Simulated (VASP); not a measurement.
A run of VASP 6.6.1 is set up as follows.

INCAR

```
PREC = Accurate ; ENCUT = 520
EDIFF = 1E-7 ; ISMEAR = 0
SIGMA = 0.1 ; LREAL = F
LASPH = T ; NELM = 100
ALGO = Fast ; ISIF = 2
LWAVE = F ; LCHARG = F
LDIPOL = T ; IDIPOL = 3
DIPOL = 0.5 0.5 0.390 ; GGA = PE
IVDW = 12 ; NBANDS = 35
```

Contents of KPOINTS:

```
regular mesh
0
Gamma
  9 9 1
```

The input POSCAR:

```
SnTeSe
1.0
    3.9346204727      0.0000000000      0.0000000000
   -1.9673102363      3.4074812836      0.0000000000
    0.0000000000      0.0000000000     24.3465357784
Sn Se Te
2 2 2
Direct
    0.0000000000      0.0000000000      0.2611267592
    0.0000000000      0.3333333333      0.5195401887
    0.3333333333      0.6666666667      0.3254371776
    0.3333333333      1.0000000000      0.4552297703
    0.6666666667      0.3333333333      0.1848312237
    0.6666666667      0.6666666667      0.5958357242
```

Potentials or basis: VASP PAW PBE potentials, release 64 (Sn_d, Se, Te).

Command:

```console
$ cat potpaw_PBE.64/Sn_d/POTCAR potpaw_PBE.64/Se/POTCAR potpaw_PBE.64/Te/POTCAR > POTCAR
$ mpirun -np 1 vasp_std > vasp.out
```

Predict the largest force.

0.131 eV/Å.

What does it give for the dispersion energy per atom?

-0.318 eV.

What does it give for the band gap on the k mesh?

None (metal or under the smearing width).

Forces on the atoms (eV/Å):
```
Sn  -0.001  0.022 -0.016
Sn   0.019 -0.012  0.016
Se   0.042 -0.118  0.038
Se  -0.081  0.095 -0.038
Te   0.009  0.010 -0.027
Te   0.013  0.002  0.027
```

Spin-orbit coupling is left out, which matters for the levels of Te.

Run time: the PBE+D3(BJ) single point behind this (6 atoms in its input) needed 5.7 min of wall time on one MPI rank of Intel Xeon 6975P-C (Granite Rapids). The host was shared, so the time is rough.
